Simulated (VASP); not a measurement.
Level of theory: PBEsol GGA, VASP's PBE PAW potentials (set 64) (plane waves; VASP).

Input for VASP

**POSCAR**
```
Cu3Au
1
    3.7086397520     0.0000000000     0.0000000000
    0.0000000000     3.7086397520    -0.0000000000
   -0.0000000000     0.0000000000     3.7086397520
Cu Au
3 1
Direct
  0.0000000000   0.5000000000   0.5000000000
  0.5000000000   0.0000000000   0.5000000000
  0.5000000000   0.5000000000   0.0000000000
  0.0000000000   0.0000000000   0.0000000000
```

File KPOINTS:
```
Automatic mesh
0
Gamma
8 8 8
0 0 0
```

**INCAR**
```
! general
SYSTEM   =  Cu3Au
PREC     =  Accurate
ENCUT    =  400
LREAL    =  .FALSE.
LASPH    =  .TRUE.

! electronic loop
EDIFF    =  1E-6
NELM     =  100
ALGO     =  Normal
LMAXMIX  =  6

! smearing
ISMEAR   =  1
SIGMA    =  0.1

! functional
GGA      =  PS

! ions
IBRION   =  2
NSW      =  60
ISIF     =  3
EDIFFG   =  -0.02

! output
LWAVE    =  .FALSE.
LCHARG   =  .FALSE.
```

POTCAR, in this order: Cu Au (PBE.64 set). Program: vasp_std.

**Question.** What will the output report for the number of irreducible k-points (NKPTS), number of bands (NBANDS), largest plane-wave count, number of space-group operations, FFT grid (NGX, NGY, NGZ)?

**Answer.** 
```yaml
number of irreducible k-points (NKPTS): 35
number of bands (NBANDS): 26
largest_plane_wave_count: 952
number_of_space_group_operations: 48
FFT grid (NGX, NGY, NGZ): 24 × 24 × 24
```

The compound is Cu3Au in the L1_2 structure. This run relaxes it. Symmetry was kept, so distortions that lower it aren't found. The start is the result of an earlier pass.
